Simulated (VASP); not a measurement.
Level of theory: PBE GGA, VASP's PBE PAW potentials (set 64) (plane waves; VASP 6.6.1).

A VASP calculation is set up with these files.

### POSCAR
```
Li
1
   -1.4208921643     1.4208921643     1.4208921643
    1.4208921643    -1.4208921643     1.4208921643
    1.4208921643     1.4208921643    -1.4208921643
Li
1
Direct
  0.0000000000   0.0000000000   0.0000000000
```

INCAR:
```
! general
SYSTEM  = Li
PREC    = Accurate
ENCUT   = 620   ! plane-wave cut-off (eV)
LREAL   = .FALSE.   ! projection in real space or not
LASPH   = .TRUE.

! electronic loop
EDIFF   = 1E-6   ! SCF stop (eV)
NELM    = 100
ALGO    = Normal   ! blocked Davidson

! smearing
ISMEAR  = 1   ! Methfessel-Paxton
SIGMA   = 0.1   ! width (eV)

! functional
GGA     = PE   ! PBE

! ions
IBRION  = 2   ! conjugate gradients
NSW     = 40
ISIF    = 3
EDIFFG  = -0.02
PSTRESS = 300

! output
LWAVE   = .FALSE.
LCHARG  = .FALSE.
```

KPOINTS:
```
Automatic mesh
0
Gamma
18 18 18
0 0 0
```

POTCAR, in this order: Li_sv (PBE.64 set). Program: vasp_std.

Output

File OSZICAR:
```
       N       E                     dE             d eps       ncg     rms          rms(c)
DAV:   1     0.117795620117E+01    0.11780E+01   -0.84659E+02  2040   0.491E+02
DAV:   2    -0.140459570920E+01   -0.25826E+01   -0.24746E+01  2755   0.607E+01
DAV:   3    -0.152121571600E+01   -0.11662E+00   -0.11530E+00  2335   0.899E+00
DAV:   4    -0.152234645748E+01   -0.11307E-02   -0.11307E-02  2635   0.931E-01
DAV:   5    -0.152235375234E+01   -0.72949E-05   -0.72948E-05  2415   0.511E-02    0.734E-01
DAV:   6    -0.152833154936E+01   -0.59778E-02   -0.15206E-03  2480   0.295E-01    0.472E-01
DAV:   7    -0.153272680888E+01   -0.43953E-02   -0.47631E-03  2130   0.519E-01    0.332E-02
DAV:   8    -0.153272614670E+01    0.66218E-06   -0.58698E-05  2200   0.921E-02    0.894E-03
DAV:   9    -0.153272576564E+01    0.38105E-06   -0.46611E-06  2385   0.299E-02
   1 F= 0.61586657E+00 E0= 0.61617346E+00  d E =0.615867E+00
       N       E                     dE             d eps       ncg     rms          rms(c)
DAV:   1    -0.138902093080E+01    0.14371E+00   -0.12157E+00  2265   0.125E+01    0.195E+00
DAV:   2    -0.137213398211E+01    0.16887E-01   -0.65966E-02  2110   0.284E+00    0.118E+00
DAV:   3    -0.136411333774E+01    0.80206E-02   -0.26228E-02  3235   0.125E+00    0.188E-01
DAV:   4    -0.136395025042E+01    0.16309E-03   -0.10913E-03  2430   0.437E-01    0.371E-02
DAV:   5    -0.136400158829E+01   -0.51338E-04   -0.15910E-04  2125   0.153E-01    0.322E-03
DAV:   6    -0.136400672748E+01   -0.51392E-05   -0.99494E-06  2430   0.433E-02    0.129E-03
DAV:   7    -0.136400588226E+01    0.84523E-06   -0.23680E-07  1245   0.686E-03
   2 F= 0.57360895E+00 E0= 0.57388163E+00  d E =-.422576E-01
       N       E                     dE             d eps       ncg     rms          rms(c)
DAV:   1    -0.133214285640E+01    0.31864E-01   -0.32797E-02  2175   0.194E+00    0.322E-01
DAV:   2    -0.133169024574E+01    0.45261E-03   -0.17433E-03  2175   0.456E-01    0.194E-01
DAV:   3    -0.133145505782E+01    0.23519E-03   -0.74000E-04  3045   0.204E-01    0.309E-02
DAV:   4    -0.133144767060E+01    0.73872E-05   -0.33949E-05  2280   0.763E-02    0.768E-03
DAV:   5    -0.133145018249E+01   -0.25119E-05   -0.46319E-06  2085   0.263E-02    0.810E-04
DAV:   6    -0.133145058350E+01   -0.40101E-06   -0.27696E-07  1045   0.825E-03
   3 F= 0.57257698E+00 E0= 0.57282559E+00  d E =-.432896E-01
```

**OUTCAR**
```
------------------------ aborting loop because EDIFF is reached ----------------------------------------
  FORCE on cell =-STRESS in cart. coord.  units (eV):
  Direction    XX          YY          ZZ          XY          YZ          ZX
  --------------------------------------------------------------------------------------
  Total        1.8970151      1.8970151      1.8970151     -0.0000000      0.0000000     -0.0000000
  in kB      298.8951132    298.8951132    298.8951132     -0.0000000      0.0000000     -0.0000000
  external PRESSURE =      -1.1048868 kB  Pullay stress =     300.0000000 kB
  volume of cell :       10.17
      direct lattice vectors                 reciprocal lattice vectors
    -1.364795313  1.364795313  1.364795313     0.000000000  0.366355303  0.366355303
     1.364795313 -1.364795313  1.364795313     0.366355303  0.000000000  0.366355303
     1.364795313  1.364795313 -1.364795313     0.366355303  0.366355303  0.000000000
 POSITION                                       TOTAL-FORCE (eV/Angst)
 -----------------------------------------------------------------------------------
      0.00000     -0.00000      0.00000         0.000000     -0.000000      0.000000
 -----------------------------------------------------------------------------------
    total drift:                                0.000000     -0.000000      0.000000
  FREE ENERGIE OF THE ION-ELECTRON SYSTEM (eV)
  ---------------------------------------------------
  free  energy   TOTEN  =        -1.3314505835 eV

  energy  without entropy=       -1.3307047585  energy(sigma->0) =       -1.33120198
  enthalpy is  TOTEN    =         0.5725769792 eV   P V=        1.9040275627

 reached required accuracy - stopping structural energy minimisation
```
(Selected blocks of OUTCAR.)

### CONTCAR
```
Li
   1.00000000000000
    -1.3647953132006754    1.3647953132006754    1.3647953132006754
     1.3647953132006754   -1.3647953132006754    1.3647953132006754
     1.3647953132006754    1.3647953132006754   -1.3647953132006754
  Li
     1
Direct
     0.0000000000000000    0.0000000000000000    0.0000000000000000
```

Energy and stress use the plane-wave basis of the starting cell.

The crystal is Li in the bcc structure. This run relaxes it under an external pressure of 30 GPa, where real lithium is fcc, so the bcc cell is a hypothetical one here. Symmetry was kept, so distortions that lower it aren't found.
